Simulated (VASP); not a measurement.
Band gaps of BaSnO3 (cubic perovskite) from VASP (PAW), without and with spin-orbit coupling. Semilocal levels are at their own relaxed cell, hybrids and mBJ at PBE's; 0.00 means no gap at that level.

The cell of the PBE run:

```yaml
crystal:
  lattice:
    - [4.18821, 0.00000, 0.00000]
    - [0.00000, 4.18821, 0.00000]
    - [0.00000, 0.00000, 4.18821]
  atoms:
    - { symbol: Ba, position: [0.00000, 0.00000, 0.00000] }
    - { symbol: Sn, position: [0.50000, 0.50000, 0.50000] }
    - { symbol: O, position: [0.50000, 0.00000, 0.50000] }
    - { symbol: O, position: [0.00000, 0.50000, 0.50000] }
    - { symbol: O, position: [0.50000, 0.50000, 0.00000] }
```

```json
[
 {"level": "PBE", "gap without SOC (eV)": "0.33", "gap with SOC (eV)": "?", "shift (eV)": "?"},
 {"level": "r2SCAN", "gap without SOC (eV)": "1.43", "gap with SOC (eV)": "?", "shift (eV)": "?"}
]
```

Task: Fill in the missing entries.

Result: 
- PBE, gap with SOC (eV): 0.33
- PBE, shift (eV): 0.00 (slightly negative before rounding)
- r2SCAN, gap with SOC (eV): 1.42
- r2SCAN, shift (eV): 0.00 (slightly negative before rounding; the printed gaps differ by more only because each is rounded)

Only levels that ran to the end are used. Left out are those held back, those with too coarse a band path, GW runs whose mesh misses a band edge, hybrids' fits of cells that aren't cubic and levels without matching references; a question may draw on a part of the rest.

The compound is BaSnO3 in the cubic perovskite structure.
